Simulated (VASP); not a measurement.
# Which native defect does SnF3 form most easily?, part 2 of 14

Which native defect is cheapest in SnF3, and how does that change with the growth condition? The start is a cell from a database of measured crystal structures.

VASP 6.6.1, plane waves and PAW; the level of theory is named at each step.

So far. Step 2 (The host at zero pressure): The run ended after 7 ionic steps, 1.214 eV below its first step, once forces and stress met EDIFFG = -0.02. The relaxed cell has a = 8.637 Å (conventional setting).

The database entry behind the starting cell lists a temperature of 497 K, so it need not match the best structure at ambient conditions.

## (3) Relax the host again, on a new basis

Level of this step: PBEsol; plane waves and PAW (Sn, F) (VASP).

The volume changed by more than 5 %, so the plane waves of the start no longer fit; a second relaxation removes that error.

File INCAR:

```
SYSTEM = SnF3
PREC = Accurate
ENCUT = 520
EDIFF = 1E-06
NELM = 120
ISMEAR = 0
SIGMA = 0.05
LREAL = .FALSE.
ALGO = Normal
GGA = PS
NBANDS = 33
LORBIT = 11
LWAVE = .FALSE.
LCHARG = .FALSE.
KPAR = 8
IBRION = 2
NSW = 30
ISIF = 3
EDIFFG = -0.02
POTIM = 0.4
```

File POSCAR:

```
SnF3
1.0
    0.0000000000      4.3185942970      4.3185942970
    4.3185942970      0.0000000000      4.3185942970
    4.3185942970      4.3185942970      0.0000000000
Sn F
2 6
Direct
    0.5000000000      0.5000000000      0.5000000000
    0.0000000000      0.0000000000      0.0000000000
    0.7306377814      0.7306377814      0.2693622186
    0.2693622186      0.2693622186      0.7306377814
    0.7306377814      0.2693622186      0.7306377814
    0.2693622186      0.7306377814      0.7306377814
    0.2693622186      0.7306377814      0.2693622186
    0.7306377814      0.2693622186      0.2693622186
```

File KPOINTS:

```
Automatic mesh
0
Gamma
4 4 4
0 0 0
```

PAW data sets: Sn and F (PBE family, release 64).

Run with:

```bash
mpirun -np 8 vasp_std
```

Output:

```text
[banner, memory and clock lines left out]
running    8 mpi-ranks, on    1 nodes
 distrk:  each k-point on    1 cores,    8 groups
 distr:  one band on    1 cores,    1 groups

 POSCAR found type information on POSCAR SnF
 POSCAR found :  2 types and       8 ions
 [... a notice as in an earlier step ...]

 [... a notice as in an earlier step ...]

 LDA part: xc-table for (Slater+PW92), standard interpolation
 POSCAR, INCAR and KPOINTS ok, starting setup
 FFT: planning ... GRIDC
 FFT: planning ... GRID_SOFT
 FFT: planning ... GRID
 WAVECAR not read
 entering main loop
       N       E                     dE             d eps       ncg     rms          rms(c)
DAV:   1     0.371297399303E+03    0.37130E+03   -0.25774E+04   528   0.135E+03
DAV:   2    -0.146022881549E+02   -0.38590E+03   -0.37750E+03   660   0.318E+02
DAV:   3    -0.434200244221E+02   -0.28818E+02   -0.28657E+02   648   0.915E+01
DAV:   4    -0.437394951625E+02   -0.31947E+00   -0.31904E+00   576   0.109E+01
DAV:   5    -0.437434660423E+02   -0.39709E-02   -0.39690E-02   672   0.117E+00    0.129E+01
DAV:   6    -0.398383476248E+02    0.39051E+01   -0.14787E+01   555   0.227E+01    0.551E+00
DAV:   7    -0.396867979179E+02    0.15155E+00   -0.38665E-01   590   0.370E+00    0.293E+00
DAV:   8    -0.396096713233E+02    0.77127E-01   -0.13043E-01   646   0.260E+00    0.246E-01
DAV:   9    -0.396122938626E+02   -0.26225E-02   -0.80349E-03   556   0.457E-01    0.158E-01
DAV:  10    -0.396133162709E+02   -0.10224E-02   -0.61420E-04   605   0.176E-01    0.214E-02
DAV:  11    -0.396133372028E+02   -0.20932E-04   -0.60105E-05   607   0.442E-02    0.992E-03
DAV:  12    -0.396133330157E+02    0.41870E-05   -0.11207E-05   574   0.233E-02    0.429E-03
DAV:  13    -0.396133330449E+02   -0.29134E-07   -0.15747E-06   526   0.820E-03
   1 F= -.39613333E+02 E0= -.39613333E+02  d E =-.396133E+02
 curvature:   0.00 expect dE= 0.000E+00 dE for cont linesearch  0.000E+00
 trial: gam= 0.00000 g(F)=  0.463E-04 g(S)=  0.519E-02 ort = 0.000E+00 (trialstep = 0.100E+01)
 search vector abs. value=  0.524E-02
 bond charge predicted
       N       E                     dE             d eps       ncg     rms          rms(c)
DAV:   1    -0.396537175117E+02   -0.40384E-01   -0.70143E-01   619   0.598E+00    0.161E+00
DAV:   2    -0.396163600787E+02    0.37357E-01   -0.17129E-01   646   0.263E+00    0.193E-01
DAV:   3    -0.396156413144E+02    0.71876E-03   -0.29566E-03   540   0.348E-01    0.124E-01
DAV:   4    -0.396152593572E+02    0.38196E-03   -0.55170E-04   619   0.144E-01    0.318E-02
DAV:   5    -0.396152419416E+02    0.17416E-04   -0.65461E-05   596   0.485E-02    0.664E-03
DAV:   6    -0.396152402286E+02    0.17130E-05   -0.46438E-06   491   0.139E-02    0.269E-03
DAV:   7    -0.396152396820E+02    0.54658E-06   -0.52120E-07   359   0.490E-03
   2 F= -.39615240E+02 E0= -.39615240E+02  d E =-.190664E-02
[...]
3 F= -.39615378E+02 E0= -.39615378E+02  d E =-.204509E-02
[...]
4 F= -.39615761E+02 E0= -.39615761E+02  d E =-.383312E-03
 trial-energy change:   -0.000383  1 .order   -0.000375   -0.000509   -0.000242
 step:   1.6229(harm=  1.8251)  dis= 0.00290  next Energy=   -39.615848 (dE=-0.470E-03)
 bond charge predicted
       N       E                     dE             d eps       ncg     rms          rms(c)
DAV:   1    -0.396161341044E+02   -0.37239E-03   -0.67911E-02   528   0.184E+00    0.159E-01
DAV:   2    -0.396158915079E+02    0.24260E-03   -0.26738E-03   627   0.338E-01    0.292E-02
DAV:   3    -0.396158759049E+02    0.15603E-04   -0.46323E-05   645   0.455E-02    0.157E-02
DAV:   4    -0.396158714811E+02    0.44239E-05   -0.16417E-05   636   0.273E-02    0.449E-03
DAV:   5    -0.396158712696E+02    0.21142E-06   -0.27404E-06   471   0.961E-03
   5 F= -.39615871E+02 E0= -.39615871E+02  d E =-.493131E-03
 curvature:  -0.95 expect dE=-0.691E-05 dE for cont linesearch -0.664E-05
 trial: gam=-0.10224 g(F)=  0.695E-05 g(S)=  0.300E-06 ort = 0.639E-04 (trialstep = 0.109E+01)
 search vector abs. value=  0.308E-06
 reached required accuracy - stopping structural energy minimisation
```

The job ended after 68 s (8 MPI ranks of AMD EPYC 7R43, shared host; peak memory 2.7 GiB; 8.9 min of CPU time).

From OUTCAR (step 3):

```text
  LATTYP: Found a face centered cubic cell.
 ALAT       =     8.6371885940

The static configuration has the point symmetry O_h .

 Found      8 irreducible k-points:

   ENCUT  =  520.0 eV  38.22 Ry    6.18 a.u.  11.36 11.36 11.36*2*pi/ulx,y,z

   NELECT =      50.0000    total number of electrons

 E-fermi :  -0.9713

 k-point     1 :       0.0000    0.0000    0.0000
  band No.  band energies     occupation
    ...
     21      -4.3917      2.00000
     22      -3.9060      2.00000
     23      -3.9060      2.00000
     24      -3.9060      2.00000
     25      -3.7495      2.00000
     26       3.5176      0.00000
     27       3.9822      0.00000
     28       3.9823      0.00000
     29       3.9823      0.00000
     30       5.7136      0.00000
    ...

 k-point     2 :       0.2500    0.0000    0.0000
  band No.  band energies     occupation
    ...
     21      -4.3445      2.00000
     22      -3.9973      2.00000
     23      -3.9973      2.00000
     24      -3.9579      2.00000
     25      -2.7292      2.00000
     26       2.1571      0.00000
     27       4.3839      0.00000
     28       4.3839      0.00000
     29       5.1454      0.00000
     30       5.8985      0.00000
    ...

  Total        0.0045499      0.0045499      0.0045499     -0.0000000     -0.0000000     -0.0000000
  in kB        0.0448611      0.0448611      0.0448611     -0.0000000     -0.0000000     -0.0000000
  external PRESSURE =       0.0448611 kB  Pullay stress =       0.0000000 kB

  energy-cutoff  :      520.00
  volume of cell :      162.50
      direct lattice vectors                 reciprocal lattice vectors
     0.000000000  4.331151317  4.331151317    -0.115442746  0.115442746  0.115442746
     4.331151317  0.000000000  4.331151317     0.115442746 -0.115442746  0.115442746
     4.331151317  4.331151317 -0.000000000     0.115442746  0.115442746 -0.115442746

 POSITION                                       TOTAL-FORCE (eV/Angst)
 -----------------------------------------------------------------------------------
      4.33115      4.33115      4.33115        -0.000000      0.000000     -0.000000
      0.00000      0.00000      0.00000        -0.000000      0.000000     -0.000000
      4.33115      4.33115      6.32654        -0.000000      0.000000     -0.005479
      4.33115      4.33115      2.33576        -0.000000      0.000000      0.005479
      4.33115      6.32654      4.33115        -0.000000     -0.005479     -0.000000
      6.32654      4.33115      4.33115        -0.005479      0.000000     -0.000000
      4.33115      2.33576      4.33115        -0.000000      0.005479     -0.000000
      2.33576      4.33115      4.33115         0.005479      0.000000     -0.000000
 -----------------------------------------------------------------------------------
    total drift:                                0.000000      0.000000      0.000000

  FREE ENERGIE OF THE ION-ELECTRON SYSTEM (eV)
  ---------------------------------------------------
  free  energy   TOTEN  =       -39.6158712696 eV

  energy  without entropy=      -39.6158712696  energy(sigma->0) =      -39.61587127

 total charge
# of ion       s       p       d       tot
------------------------------------------
    1        1.054   1.637   0.811   3.502
    2        1.715   0.595   0.180   2.489
    3        1.741   4.336   0.000   6.077
    4        1.741   4.336   0.000   6.077
    5        1.741   4.336   0.000   6.077
    6        1.741   4.336   0.000   6.077
    7        1.741   4.336   0.000   6.077
    8        1.741   4.336   0.000   6.077
--------------------------------------------------
tot         13.213  28.248   0.991  42.451

[... 5 parts as in an earlier step ...]

[... 6 further parts left out ...]
```

CONTCAR:

```
SnF3
   1.00000000000000
     0.0000000000000000    4.3311513168132700    4.3311513168132700
     4.3311513168132700    0.0000000000000000    4.3311513168132700
     4.3311513168132700    4.3311513168132700   -0.0000000000000000
  Sn              F
     2     6
Direct
     0.5000000000000000    0.5000000000000000    0.5000000000000000
     0.0000000000000000    0.0000000000000000    0.0000000000000000
     0.7303529161161010    0.7303529161161010    0.2696470838838991
     0.2696470838838991    0.2696470838838991    0.7303529161161010
     0.7303529161161010    0.2696470838838991    0.7303529161161010
     0.2696470838838991    0.7303529161161010    0.7303529161161010
     0.2696470838838991    0.7303529161161010    0.2696470838838991
     0.7303529161161010    0.2696470838838991    0.2696470838838991
```

Step by step:

```csv
step,energy less that of the first step (eV),largest force (eV/Å),pressure (GPa),volume (Å³)
1,0.0000,0.0141,0.60,161.09
2,-0.0019,0.0639,-0.12,162.49
3,-0.0020,0.0478,0.02,162.19
4,-0.0024,0.0228,0.01,162.37
5,-0.0025,0.0055,0.00,162.49
```

```csv
"conventional cell, symmetrised",before,after,change
a (Å),8.637,8.662,+0.3 %
b (Å),8.637,8.662,+0.3 %
c (Å),8.637,8.662,+0.3 %
volume (Å³/atom),20.14,20.31,+0.9 %
```

Final coordinates:

```
Sn F
1.0
     0.00000    4.33115    4.33115
     4.33115    0.00000    4.33115
     4.33115    4.33115    0.00000
Sn F
2 6
Cartesian
  4.3312 4.3312 4.3312
  0.0000 0.0000 0.0000
  4.3312 4.3312 6.3265
  4.3312 4.3312 2.3358
  4.3312 6.3265 4.3312
  6.3265 4.3312 4.3312
  4.3312 2.3358 4.3312
  2.3358 4.3312 4.3312
```

Numbers from this step:

- electronic cycles: 35
- free energy (TOTEN): -39.62 eV
- Fermi energy: -0.9713 eV
- gap on the k-mesh: 2.482 eV
- least direct gap on the k-mesh: 3.036 eV

The run ended after 5 ionic steps, 0.003 eV below its first step, once forces and stress met EDIFFG = -0.02.

(Part 2 of 14 ends here.)

[Lines on the potential files, build, host, timing and source positions are cut from VASP's logs without a mark.]

[Logs are printed without paths, hosts, clocks, repeated set-up lines and the standing remarks that a program may print on its own settings, such as how far it seeks lower states.]

[Hosts, paths, dates, database ids (printed as entryN), source tags and the programs' standing remarks are cut or masked in the printed files.]

[In band tables of VASP the shares of atoms and orbitals are scaled to a sum of 1 inside the atoms' spheres.]

[Runs that stopped without an error message from VASP are left out.]
